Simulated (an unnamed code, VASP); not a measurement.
# AlCl: VASP beside the unnamed code

The input INCAR:

```
SYSTEM = AlCl
  PREC = Accurate
  ENCUT = 600
  EDIFF = 1E-7
  ISMEAR = -1
  SIGMA = 0.05
  LREAL = .False.
  LASPH = .True.
  NELM = 80
  ALGO = Fast
  ISIF = 3
  LWAVE = .False.
  LCHARG = .False.
  GGA = PE
  IVDW = 12
  IBRION = 2
  NSW = 60
  EDIFFG = -0.02
```

File KPOINTS:

```
regular mesh
0
Gamma
  8 8 8
  0 0 0
```

Contents of POSCAR:

```
AlCl
1.0
    0.0000000000      2.8486347600      2.8486347600
    2.8486347600      0.0000000000      2.8486347600
    2.8486347600      2.8486347600      0.0000000000
Al Cl
1 1
Direct
    0.5000000000      0.5000000000      0.5000000000
    0.0000000000      0.0000000000      0.0000000000
```

input.yaml

```yaml
crystal:
  lattice:
    - [0.0, 2.84863476, 2.84863476]
    - [2.84863476, 0.0, 2.84863476]
    - [2.84863476, 2.84863476, 0.0]
  atoms:
    - { symbol: Al, position: [0.5, 0.5, 0.5] }
    - { symbol: Cl, position: [0.0, 0.0, 0.0] }
hamiltonian:
  xc: pbe
  pseudopotentials: { kind: paw }
  dispersion: d3bj
kpoints:
  mp_grid: { grid: [8, 8, 8] }
scf:
  occupations: { method: fermi_dirac, width: 0.05 }
output:
  forces: true
  stress: true
  eigenvalues: true
  write_density: true
  write_potential: true
  elf: true
  volumetric_format: npy
relax:
  f_tol: 0.01
  max_steps: 40
  cell: { stress_tol: 0.05 }
```

The cell was built by a generator and needn't be a form met in nature.

Alike in both runs: task relaxation of cell and atoms; functional PBE; dispersion D3(BJ); k mesh 8 × 8 × 8; occupations fermi-dirac, width 0.05 eV; no spin polarisation.

```csv
,VASP,unnamed code
version,VASP 6.6.1,unnamed code
potentials or method,"VASP PAW PBE potentials, release 64 (Al, Cl)",unnamed-code PAW
plane-wave cutoff (eV),600,420
valence electrons in the cell,10,10
```

```tsv
	VASP	unnamed code	unnamed code less VASP
gap on the k mesh at the Fermi level, each at its own relaxed structure (eV)	0.89	0.88	-0.003
relaxed volume (Å³/atom)	29.88	29.88	-0.004
relaxed cell length with the largest relative difference (Å)	4.389	4.388	-0.0002
energy change over the relaxation (meV/atom)	-140	-140	-0.5
```

Caveats: the volume moved by over 15 %; the plane-wave basis is chosen anew once the cell has moved, so the energies of steps on either side of that aren't comparable (unnamed code). A k mesh can miss the band edges. PBE gaps usually lie below the measured ones, often by a third to a half.

How long it took:

|  | VASP | unnamed code |
| --- | --- | --- |
| wall time | not given | 4.6 s |
| run on | 1 core | 2 threads |
| processor | Intel Xeon Platinum 8488C (Sapphire Rapids) | Arm Neoverse V1 |
| launch command | `mpirun -np 1 vasp_std > vasp.out` | `dft run input.yaml --threads 2 --pin off --max-ram 5632MiB --backend cpu --events-out ev --progress --plain --runs-dir out` |

Each run was timed once on a host shared with other jobs, which can slow it. The unnamed code's time covers its whole relaxation, of 7 steps. The unnamed code was a development build.
